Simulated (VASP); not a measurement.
Level of theory: r2SCAN meta-GGA, VASP's PBE PAW potentials (set 64) (plane waves; VASP).

Gaps are without spin-orbit coupling.

```
Quantity                                              Result
---------------------------------------------  -------------
volume per atom                                25.86 Å³/atom
band gap (over mesh and band path)                   3.29 eV
smallest direct gap (over mesh and band path)        3.59 eV
```

### Question
Which relaxed crystal gives these values?
(A) LaOF, P4/nmm (129)
(B) BAs, P6_3mc (186)
(C) SiS2, Ibam (72)
(D) BaZrO3, Pm-3m (221)

### Answer
C, SiS2, Ibam (72)
